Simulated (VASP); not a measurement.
The system is TaIn.

```
Ta In
1.0
    -2.15122    2.15122    2.50866
     2.15122   -2.15122    2.50866
     2.15122    2.15122   -2.50866
Ta In
1 1
Direct
  0.00000 0.00000 0.00000
  0.50000 0.50000 0.00000
```

The cell was built by a generator and needn't be a form met in nature.

| Quantity | Value |
| --- | --- |
| Program | VASP 6.6.1 |
| Task | relaxation of cell and atoms |
| Functional | PBE |
| Potentials or basis | VASP PAW PBE potentials, release 64 (Ta_pv, In_d) |
| Cutoff | 520 eV |
| k mesh | 7 × 7 × 7 |
| Occupations | gaussian, width 0.15 eV |
| Spin | no spin polarisation |

At the start: pressure 6.4 GPa; volume 23.22 Å³/atom.

Task: Where does the relaxation end?

Result: Over 11 steps the energy falls by 528.4 meV/atom and the volume is 22.17 Å³/atom (-4.5 %); space group Fm-3m (No. 225, to 0.05 Å).

Step by step:
| step | energy change (eV) | largest force (eV/Å) | pressure (GPa) | volume (Å³) |
| --- | --- | --- | --- | --- |
| 1 | 0.0000 | 0.0000 | 6.35 | 46.44 |
| 2 | -0.3047 | 0.0000 | -1.97 | 50.09 |
| 3 | -0.9365 | 0.0000 | -8.19 | 48.71 |
| 4 | -0.9386 | 0.0000 | -8.04 | 48.62 |
| 5 | -0.9377 | 0.0000 | -7.86 | 48.54 |
| 6 | -0.9669 | 0.0000 | 7.84 | 41.87 |
| 7 | -1.0536 | 0.0000 | -1.14 | 44.72 |
| 8 | -1.0535 | 0.0000 | -0.52 | 44.58 |
| 9 | -1.0561 | 0.0000 | 0.43 | 44.19 |
| 10 | -1.0569 | 0.0000 | 0.57 | 44.30 |
| 11 | -1.0568 | 0.0000 | 0.32 | 44.35 |

Final structure:
```xyz
2
Lattice="-1.9851 1.9851 2.8135 1.9851 -1.9851 2.8135 1.9851 1.9851 -2.8135" Properties=species:S:1:pos:R:3 pbc="T T T"
Ta    0.0000    0.0000    0.0000
In    0.0000    0.0000    2.8135
```

Run time: the PBE cell relaxation behind this (2 atoms in its input) needed 66 s (wall time) on one MPI rank of AMD EPYC 9R45 (Zen 5). Launch command: `mpirun -np 1 vasp_std > vasp.out`. The host was shared with other jobs, which can slow a run.
